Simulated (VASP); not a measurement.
# ZnSb with r2SCAN: from relaxation to properties, part 3 of 6

How well does r2SCAN reproduce what experiment finds for ZnSb? The cell is relaxed first, and properties follow on it. Left out of this account: 1 further run (phonons: its modes failed a check). The start is a cell from a database of measured crystal structures.

VASP 6.6.1; r2SCAN; plane waves and PAW (Zn, Sb).

So far, gap on the k-mesh (eV): step 2 (full relaxation (r2SCAN)) 0.470; step 3 (single point with fields (r2SCAN)) 0.470.

## (4) Band structure (r2SCAN)

Levels along the symmetry lines show where the bands peak and cross; KPOINTS_OPT computes them in the converged potential.

File INCAR:

```
SYSTEM = ZnSb
PREC = Accurate
ENCUT = 400
EDIFF = 1E-06
NELM = 100
ISMEAR = 0
SIGMA = 0.05
LREAL = .FALSE.
ALGO = Normal
METAGGA = R2SCAN
LASPH = .TRUE.
NBANDS = 104
LORBIT = 11
LWAVE = .FALSE.
LCHARG = .FALSE.
KPAR = 4
NCORE = 2
```

File POSCAR:

```
ZnSb
1.0
    6.2166224712      0.0000000000      0.0000000000
    0.0000000000      7.7367011607      0.0000000000
    0.0000000000      0.0000000000      8.1178643578
Zn Sb
8 8
Direct
    0.4635922419      0.1047146190      0.8715094253
    0.0364077581      0.8952853810      0.3715094253
    0.9635922419      0.3952853810      0.1284905747
    0.5364077581      0.6047146190      0.6284905747
    0.5364077581      0.8952853810      0.1284905747
    0.9635922419      0.1047146190      0.6284905747
    0.0364077581      0.6047146190      0.8715094253
    0.4635922419      0.3952853810      0.3715094253
    0.1423131241      0.0838419336      0.1082418470
    0.3576868759      0.9161580664      0.6082418470
    0.6423131241      0.4161580664      0.8917581530
    0.8576868759      0.5838419336      0.3917581530
    0.8576868759      0.9161580664      0.8917581530
    0.6423131241      0.0838419336      0.3917581530
    0.3576868759      0.5838419336      0.1082418470
    0.1423131241      0.4161580664      0.6082418470
```

File KPOINTS:

```
Automatic mesh
0
Gamma
4 3 3
0 0 0
```

File KPOINTS_OPT:

```
Line mode
12
Line-mode
Reciprocal
  0.00000000   0.00000000   0.00000000 GAMMA
  0.50000000   0.00000000   0.00000000 X

  0.50000000   0.00000000   0.00000000 X
  0.50000000   0.50000000   0.00000000 S

  0.50000000   0.50000000   0.00000000 S
  0.00000000   0.50000000   0.00000000 Y

  0.00000000   0.50000000   0.00000000 Y
  0.00000000   0.00000000   0.00000000 GAMMA

  0.00000000   0.00000000   0.00000000 GAMMA
  0.00000000   0.00000000   0.50000000 Z

  0.00000000   0.00000000   0.50000000 Z
  0.50000000   0.00000000   0.50000000 U

  0.50000000   0.00000000   0.50000000 U
  0.50000000   0.50000000   0.50000000 R

  0.50000000   0.50000000   0.50000000 R
  0.00000000   0.50000000   0.50000000 T

  0.00000000   0.50000000   0.50000000 T
  0.00000000   0.00000000   0.50000000 Z

  0.00000000   0.50000000   0.00000000 Y
  0.00000000   0.50000000   0.50000000 T

  0.50000000   0.00000000   0.50000000 U
  0.50000000   0.00000000   0.00000000 X

  0.50000000   0.50000000   0.00000000 S
  0.50000000   0.50000000   0.50000000 R
```

PAW data sets: Zn and Sb (PBE family, release 64).

Command:

```sh
> mpirun -np 8 vasp_std
```

The program printed:

```text
[banner, memory and clock lines left out]
running    8 mpi-ranks, on    1 nodes
 distrk:  each k-point on    2 cores,    4 groups
 distr:  one band on    2 cores,    1 groups

 POSCAR found type information on POSCAR ZnSb
 POSCAR found :  2 types and      16 ions
 [... a notice as in an earlier step ...]

 LDA part: xc-table for (None), standard interpolation
 POSCAR, INCAR and KPOINTS ok, starting setup
 FFT: planning ... GRIDC
 FFT: planning ... GRID_SOFT
 FFT: planning ... GRID
 WAVECAR not read
 entering main loop
       N       E                     dE             d eps       ncg     rms          rms(c)
DAV:   1     0.636858319985E+03    0.63686E+03   -0.48613E+04  2496   0.121E+03
DAV:   2    -0.183858596457E+03   -0.82072E+03   -0.77742E+03  2520   0.311E+02
DAV:   3    -0.290622920511E+03   -0.10676E+03   -0.10332E+03  2736   0.116E+02
DAV:   4    -0.294953449423E+03   -0.43305E+01   -0.42959E+01  2824   0.240E+01
DAV:   6    -0.277882672954E+03    0.17117E+02   -0.10094E+01  3152   0.273E+01    0.937E+00
DAV:   7    -0.277739522862E+03    0.14315E+00   -0.10791E+00  2992   0.683E+00    0.594E+00
DAV:   8    -0.277840400499E+03   -0.10088E+00   -0.53625E-01  2864   0.422E+00    0.130E+00
DAV:   9    -0.277827208282E+03    0.13192E-01   -0.12794E-01  2968   0.305E+00    0.300E-01
DAV:  10    -0.277828461601E+03   -0.12533E-02   -0.90249E-03  2680   0.355E-01    0.188E-01
DAV:  11    -0.277828045788E+03    0.41581E-03   -0.17128E-03  3192   0.318E-01    0.445E-02
DAV:  12    -0.277828083511E+03   -0.37724E-04   -0.35018E-04  2704   0.748E-02    0.325E-02
DAV:  13    -0.277827947452E+03    0.13606E-03   -0.72983E-05  3000   0.756E-02    0.172E-02
DAV:  14    -0.277827941424E+03    0.60279E-05   -0.13032E-05  2648   0.143E-02    0.970E-03
DAV:  15    -0.277827949538E+03   -0.81140E-05   -0.13630E-06  1672   0.829E-03    0.283E-03
DAV:  16    -0.277827954576E+03   -0.50381E-05   -0.70060E-07  1472   0.287E-03    0.774E-04
DAV:  17    -0.277827954055E+03    0.52147E-06   -0.54085E-08  1488   0.828E-04
   1 F= -.27782795E+03 E0= -.27782795E+03  d E =-.922764E-12
 Start KPOINTS_OPT (optional k-point list driver)
k-point batch [1-12\144]
       N       E                     dE             ncg
DAV:   1     0.851614312968E+04   -0.40782E+04     2496
DAV:   2    -0.142845104619E+04   -0.99446E+04     2520
DAV:   3    -0.274627436296E+04   -0.13178E+04     2736
DAV:   4    -0.280096831797E+04   -0.54694E+02     2792
DAV:   5    -0.280152106430E+04   -0.55275E+00     2760
DAV:   6    -0.280152995272E+04   -0.88884E-02     2784
DAV:   7    -0.280153015473E+04   -0.20201E-03     2800
DAV:   8    -0.280153015989E+04   -0.51672E-05     2448
DAV:   9    -0.280153016013E+04   -0.23201E-06     1784
[...]
k-point batch [133-144\144]
       N       E                     dE             ncg
DAV:   1     0.846371729993E+04   -0.21617E+05     2496
DAV:   2    -0.143469234144E+04   -0.98984E+04     2496
DAV:   3    -0.275121113327E+04   -0.13165E+04     2720
DAV:   4    -0.280494116779E+04   -0.53730E+02     2864
DAV:   5    -0.280549048219E+04   -0.54931E+00     2816
DAV:   6    -0.280549929124E+04   -0.88090E-02     2760
DAV:   7    -0.280549949764E+04   -0.20640E-03     2872
DAV:   8    -0.280549950244E+04   -0.47945E-05     2504
DAV:   9    -0.280549950263E+04   -0.19098E-06     1872
```

Elapsed: 16 min, on 8 MPI ranks of Intel Xeon Platinum 8375C at 2.90GHz (Ice Lake), shared host; peak memory 3.7 GiB.

OUTCAR, selected parts (step 4):

```text
 Found     12 irreducible k-points:

   k-points           NKPTS =     12   k-points in BZ     NKDIM =     12   number of bands    NBANDS=    104

   NELECT =     136.0000    total number of electrons

 E-fermi :   5.0677

  Total       -0.0258215     -0.0327133     -0.0194201      0.0000000      0.0000000      0.0000000
  in kB       -0.1059597     -0.1342403     -0.0796913      0.0000000      0.0000000      0.0000000
  external PRESSURE =      -0.1066304 kB  Pullay stress =       0.0000000 kB

 POSITION                                       TOTAL-FORCE (eV/Angst)
 -----------------------------------------------------------------------------------
      2.88198      0.81015      7.07480         0.005063     -0.006897     -0.002857
      0.22633      6.92656      3.01586        -0.005063      0.006897     -0.002857
      5.99029      3.05820      1.04307         0.005063      0.006897      0.002857
      3.33464      4.67850      5.10200        -0.005063     -0.006897      0.002857
      3.33464      6.92656      1.04307        -0.005063      0.006897      0.002857
      5.99029      0.81015      5.10200         0.005063     -0.006897      0.002857
      0.22633      4.67850      7.07480        -0.005063     -0.006897     -0.002857
      2.88198      3.05820      3.01586         0.005063      0.006897     -0.002857
      0.88471      0.64866      0.87869         0.000902     -0.001225     -0.000639
      2.22360      7.08804      4.93762        -0.000902      0.001225     -0.000639
      3.99302      3.21969      7.23917         0.000902      0.001225      0.000639
      5.33192      4.51701      3.18024        -0.000902     -0.001225      0.000639
      5.33192      7.08804      7.23917        -0.000902      0.001225      0.000639
      3.99302      0.64866      3.18024         0.000902     -0.001225      0.000639
      2.22360      4.51701      0.87869        -0.000902     -0.001225     -0.000639
      0.88471      3.21969      4.93762         0.000902      0.001225     -0.000639
 -----------------------------------------------------------------------------------
    total drift:                               -0.000000      0.000000      0.000000

  FREE ENERGIE OF THE ION-ELECTRON SYSTEM (eV)
  ---------------------------------------------------
  free  energy   TOTEN  =      -277.8279540547 eV

  energy  without entropy=     -277.8279540547  energy(sigma->0) =     -277.82795405

[... 15 parts as in an earlier step ...]

[... 1 further part left out ...]
```

Spin-orbit coupling is off here; with elements this heavy it splits and shifts levels by tenths of an eV or more.

This step gave:

```
electronic steps                  : 17
bands                             : 104
Fermi energy                      : 5.068 eV
pressure                          : -0.01066 GPa
least gap on mesh and path        : 0.3431 eV
least direct gap on mesh and path : 0.6629 eV
valence top at k                  : 0.4091, 0, 0
conduction bottom at k            : 0, 0, 0.3636
least direct gap at k             : 0.4545, 0, 0
```

Electronic bands along the path, in eV, zero at the valence-band top; v1 is the highest filled band, c1 the lowest empty one:

```
          point     v4     v3     v2     v1    c1    c2    c3    c4
              Γ  -1.62  -1.19  -0.96  -0.91  0.71  1.34  1.59  1.91
0.55 of the way  -1.05  -0.68  -0.63  -0.26  0.79  1.06  1.56  1.62
              X  -0.64  -0.64  -0.09  -0.09  0.61  0.61  1.56  1.56
0.45 of the way  -1.10  -1.10  -0.28  -0.28  1.07  1.07  1.48  1.48
              S  -0.81  -0.81  -0.81  -0.81  1.13  1.13  1.13  1.13
0.55 of the way  -1.42  -1.42  -1.10  -1.10  1.13  1.13  1.15  1.15
              Y  -1.60  -1.60  -1.20  -1.20  0.55  0.55  1.91  1.91
0.45 of the way  -1.82  -1.33  -1.14  -1.03  0.73  1.35  1.43  1.66
              Γ  -1.62  -1.19  -0.96  -0.91  0.71  1.34  1.59  1.91
0.45 of the way  -1.60  -1.46  -0.95  -0.84  0.72  0.83  1.49  1.60
              Z  -1.65  -1.65  -0.74  -0.74  0.61  0.61  0.68  0.68
0.45 of the way  -1.27  -1.27  -0.82  -0.82  1.03  1.03  1.31  1.31
              U  -1.02  -1.02  -1.02  -1.02  1.30  1.30  1.30  1.30
0.55 of the way  -1.21  -1.21  -1.21  -1.21  0.91  0.91  0.91  0.91
              R  -1.19  -1.19  -1.19  -1.19  0.83  0.83  0.83  0.83
0.45 of the way  -1.82  -1.82  -1.82  -1.82  1.68  1.68  1.68  1.68
              T  -1.26  -1.26  -1.26  -1.26  0.79  0.79  0.79  0.79
0.55 of the way  -1.60  -1.60  -1.23  -1.23  0.89  0.89  0.97  0.97
              Z  -1.65  -1.65  -0.74  -0.74  0.61  0.61  0.68  0.68
      jump to Y  -1.60  -1.60  -1.20  -1.20  0.55  0.55  1.91  1.91
0.45 of the way  -1.57  -1.57  -1.28  -1.28  0.94  0.94  1.39  1.39
              T  -1.26  -1.26  -1.26  -1.26  0.79  0.79  0.79  0.79
      jump to U  -1.02  -1.02  -1.02  -1.02  1.30  1.30  1.30  1.30
0.55 of the way  -0.73  -0.73  -0.72  -0.72  1.04  1.04  1.78  1.78
              X  -0.64  -0.64  -0.09  -0.09  0.61  0.61  1.56  1.56
      jump to S  -0.81  -0.81  -0.81  -0.81  1.13  1.13  1.13  1.13
```

Of the projections kept (Zn, Sb), the largest for each band there; the rest of the weight can lie on other orbitals:

```
point       v4       v3       v2       v1       c1       c2       c3       c4
    Γ  Sb 0.67  Sb 0.59  Sb 0.67  Sb 0.62  Zn 0.53  Zn 0.55  Zn 0.63  Zn 0.69
    X  Sb 0.69  Sb 0.69  Sb 0.66  Sb 0.66  Zn 0.58  Zn 0.58  Sb 0.55  Sb 0.55
    S  Sb 0.71  Sb 0.71  Sb 0.71  Sb 0.71  Zn 0.61  Zn 0.61  Zn 0.61  Zn 0.61
    Y  Sb 0.58  Sb 0.58  Sb 0.59  Sb 0.59  Zn 0.65  Zn 0.65  Sb 0.67  Sb 0.67
    Γ  Sb 0.67  Sb 0.59  Sb 0.67  Sb 0.62  Zn 0.53  Zn 0.55  Zn 0.63  Zn 0.69
    Z  Sb 0.77  Sb 0.77  Sb 0.63  Sb 0.63  Zn 0.57  Zn 0.57  Sb 0.51  Sb 0.51
```

The path lowers the gap by 0.13 eV against the mesh alone, so a band edge lies off the mesh.

## (5) Density of states (r2SCAN)

Here the states are counted by energy and projected on the atoms. The mesh is finer than in the run before.

INCAR: that of step 4 with these lines changed.

```diff
@@ -5,3 +5,3 @@
 NELM = 100
-ISMEAR = 0
+ISMEAR = -5
 SIGMA = 0.05
@@ -15,3 +15,3 @@
 LCHARG = .FALSE.
-KPAR = 4
-NCORE = 2
+KPAR = 8
+NEDOS = 2001
```

POSCAR is that of step 4.

File KPOINTS:

```
Automatic mesh
0
Gamma
6 5 4
0 0 0
```

Command:

```sh
> mpirun -np 8 vasp_std
```

The program printed:

```text
[banner, memory and clock lines left out]
running    8 mpi-ranks, on    1 nodes
 distrk:  each k-point on    1 cores,    8 groups
 distr:  one band on    1 cores,    1 groups

 POSCAR found type information on POSCAR ZnSb
 POSCAR found :  2 types and      16 ions
|                                                                             |
|           W    W    AA    RRRRR   N    N  II  N    N   GGGG   !!!           |
|           W    W   A  A   R    R  NN   N  II  NN   N  G    G  !!!           |
|           W    W  A    A  R    R  N N  N  II  N N  N  G       !!!           |
|           W WW W  AAAAAA  RRRRR   N  N N  II  N  N N  G  GGG   !            |
|           WW  WW  A    A  R   R   N   NN  II  N   NN  G    G                |
|           W    W  A    A  R    R  N    N  II  N    N   GGGG   !!!           |
|                                                                             |
|     For optimal performance we recommend to set                             |
|       NCORE = 2 up to number-of-cores-per-socket                            |
|     NCORE specifies how many cores store one orbital (NPAR=cpu/NCORE).      |
|     This setting can greatly improve the performance of VASP for DFT.       |
|     The default, NCORE=1 might be grossly inefficient on modern             |
|     multi-core architectures or massively parallel machines. Do your        |
|     Unfortunately you need to use the default for GW and RPA                |
|     calculations (for HF NCORE is supported but not extensively tested      |
|     yet).                                                                   |
|                                                                             |

 [... a notice as in an earlier step ...]

 LDA part: xc-table for (None), standard interpolation
 POSCAR, INCAR and KPOINTS ok, starting setup
 FFT: planning ... GRIDC
 FFT: planning ... GRID_SOFT
 FFT: planning ... GRID
 WAVECAR not read
 entering main loop
       N       E                     dE             d eps       ncg     rms          rms(c)
DAV:   1     0.643225338359E+03    0.64323E+03   -0.48482E+04  7488   0.122E+03
DAV:   2    -0.182559956744E+03   -0.82579E+03   -0.78213E+03  7536   0.311E+02
DAV:   3    -0.290620973898E+03   -0.10806E+03   -0.10454E+03  8216   0.116E+02
DAV:   4    -0.295010370174E+03   -0.43894E+01   -0.43543E+01  8512   0.240E+01
DAV:   5    -0.295057174867E+03   -0.46805E-01   -0.46794E-01  8392   0.240E+00    0.961E+00
DAV:   6    -0.277935750555E+03    0.17121E+02   -0.10083E+01  9472   0.273E+01    0.935E+00
DAV:   7    -0.277793353987E+03    0.14240E+00   -0.10729E+00  8952   0.682E+00    0.593E+00
DAV:   8    -0.277893739758E+03   -0.10039E+00   -0.53529E-01  8504   0.422E+00    0.130E+00
DAV:   9    -0.277880411930E+03    0.13328E-01   -0.12829E-01  8856   0.306E+00    0.298E-01
DAV:  10    -0.277881662640E+03   -0.12507E-02   -0.90297E-03  8016   0.355E-01    0.188E-01
DAV:  11    -0.277881251782E+03    0.41086E-03   -0.17097E-03  9344   0.316E-01    0.448E-02
DAV:  12    -0.277881291364E+03   -0.39582E-04   -0.35182E-04  8128   0.768E-02    0.334E-02
DAV:  13    -0.277881153883E+03    0.13748E-03   -0.75117E-05  9064   0.771E-02    0.178E-02
DAV:  14    -0.277881146743E+03    0.71396E-05   -0.14159E-05  8016   0.149E-02    0.995E-03
DAV:  15    -0.277881155210E+03   -0.84670E-05   -0.15372E-06  5104   0.947E-03    0.293E-03
DAV:  16    -0.277881160375E+03   -0.51645E-05   -0.75137E-07  4408   0.287E-03    0.801E-04
DAV:  17    -0.277881159826E+03    0.54875E-06   -0.62173E-08  4392   0.959E-04
   1 F= -.27788116E+03 E0= -.27788116E+03  d E =0.000000E+00
```

Run time: 9.6 min. Hardware: 8 MPI ranks; peak memory 6.7 GiB; 77 min of CPU time.

Parts of OUTCAR (step 5):

```text
   k-points           NKPTS =     36   k-points in BZ     NKDIM =     36   number of bands    NBANDS=    104

   NELECT =     136.0000    total number of electrons

 E-fermi :   4.8386

 k-point     1 :       0.0000    0.0000    0.0000
  band No.  band energies     occupation
    ...
     64       3.1406      2.00000
     65       3.2913      2.00000
     66       3.7277      2.00000
     67       3.9556      2.00000
     68       4.0057      2.00000
     69       5.6233      0.00000
     70       6.2554      0.00000
     71       6.5049      0.00000
     72       6.8299      0.00000
     73       6.8467      0.00000
    ...

  Total        0.0802976     -0.1536239      0.0241224     -0.0000000      0.0000000      0.0000000
  in kB        0.3295043     -0.6304014      0.0989872     -0.0000000      0.0000000      0.0000000
  external PRESSURE =      -0.0673033 kB  Pullay stress =       0.0000000 kB

 POSITION                                       TOTAL-FORCE (eV/Angst)
 -----------------------------------------------------------------------------------
      2.88198      0.81015      7.07480         0.006651     -0.014117     -0.004615
      0.22633      6.92656      3.01586        -0.006651      0.014117     -0.004615
      5.99029      3.05820      1.04307         0.006651      0.014117      0.004615
      3.33464      4.67850      5.10200        -0.006651     -0.014117      0.004615
      3.33464      6.92656      1.04307        -0.006651      0.014117      0.004615
      5.99029      0.81015      5.10200         0.006651     -0.014117      0.004615
      0.22633      4.67850      7.07480        -0.006651     -0.014117     -0.004615
      2.88198      3.05820      3.01586         0.006651      0.014117     -0.004615
      0.88471      0.64866      0.87869         0.008591     -0.014270      0.003682
      2.22360      7.08804      4.93762        -0.008591      0.014270      0.003682
      3.99302      3.21969      7.23917         0.008591      0.014270     -0.003682
      5.33192      4.51701      3.18024        -0.008591     -0.014270     -0.003682
      5.33192      7.08804      7.23917        -0.008591      0.014270     -0.003682
      3.99302      0.64866      3.18024         0.008591     -0.014270     -0.003682
      2.22360      4.51701      0.87869        -0.008591     -0.014270      0.003682
      0.88471      3.21969      4.93762         0.008591      0.014270      0.003682
 -----------------------------------------------------------------------------------
    total drift:                               -0.000000      0.000000      0.000000

  FREE ENERGIE OF THE ION-ELECTRON SYSTEM (eV)
  ---------------------------------------------------
  free  energy   TOTEN  =      -277.8811598262 eV

  energy  without entropy=     -277.8811598262  energy(sigma->0) =     -277.88115983

[... 7 parts as in an earlier step ...]

[... 9 further parts left out ...]
```

Numbers from this step:

```yaml
irreducible_k_points: 36
free_energy_toten: -277.8812 eV
fermi_energy: 4.839 eV
pressure: -0.006730 GPa
valence_top_at_k: 0.5, 0, 0
conduction_bottom_at_k: 0, 0.4, 0
least_direct_gap_at_k: 0.5, 0, 0
gap_on_the_k_mesh: 0.5615 eV
least_direct_gap_on_the_k_mesh: 0.7003 eV
```

The density of states has structure finer than the step of the table below, so its rows give means over 0.5 eV, whole bins alone (the curve runs from -12.0 to 1.98 eV). Peaks (eV: height): total -7.58: 191; Sb p -2.13: 3.20, -1.77: 3.47, -1.42: 3.47, -1.14: 3.88; Zn d -7.58: 182; Sb s -10.91: 7.64, -9.56: 6.38, -9.35: 7.45, -7.15: 2.16.

States under -12.0 eV and over 2.0 eV are left out. Table of density of states by energy, zero at the valence-band top; means over each step; values in states/eV/cell:

```
energy (eV)   total     Sb p     Zn d     Sb s
      -11.5    3.86   0.0359   0.0621     1.75
      -11.0    9.54    0.116    0.373     4.63
      -10.5    1.64   0.0242    0.113    0.815
      -10.0  0.0998  0.00133   0.0114   0.0423
       -9.5    11.6    0.152     1.75     4.82
       -9.0    4.27   0.0438    0.992     1.72
       -8.5       0        0        0        0
       -8.0    45.6    0.397     42.5   0.0444
       -7.5     105    0.558     98.9    0.545
       -7.0    9.52   0.0725     7.51    0.886
       -6.5       0        0        0        0
       -6.0    2.70    0.379    0.253    0.102
       -5.5    7.38     1.08    0.600    0.419
       -5.0    5.92    0.940    0.407    0.376
       -4.5    3.72    0.720    0.180    0.151
       -4.0    6.70     1.40    0.289    0.266
       -3.5    5.98     1.28    0.244    0.230
       -3.0    6.65     1.73    0.268    0.137
       -2.5    8.42     2.23    0.304    0.184
       -2.0    10.5     3.00    0.373    0.194
       -1.5    10.3     3.11    0.376    0.138
       -1.0    9.66     2.95    0.379    0.103
       -0.5    1.98    0.637   0.0899   0.0198
        0.0   0.112   0.0379  0.00574  0.00117
        0.5   0.348   0.0392  0.00833   0.0307
        1.0    7.65     1.04    0.205    0.629
        1.5    7.31     1.06    0.182    0.476
```

The gap on this mesh is 0.56 eV, over the 0.34 eV of the band run, since this mesh misses a band edge. In the top eV of the valence band the largest shares in the PAW spheres are Sb p 31 %. The rest lies in smaller channels or between the spheres.

(Continued in part 4 of 6.)

[Lines on the potential files, build, host, timing and source positions are cut from VASP's logs without a mark.]

[Logs are printed without paths, hosts, clocks, repeated set-up lines and the standing remarks that a program may print on its own settings, such as how far it seeks lower states.]

[Hosts, paths, dates, database ids (printed as entryN), source tags and the programs' standing remarks are cut or masked in the printed files.]

[A measured line is paired with the nearest computed mode of its activity, which favours agreement.]

[In band tables of VASP the shares of atoms and orbitals are scaled to a sum of 1 inside the atoms' spheres.]
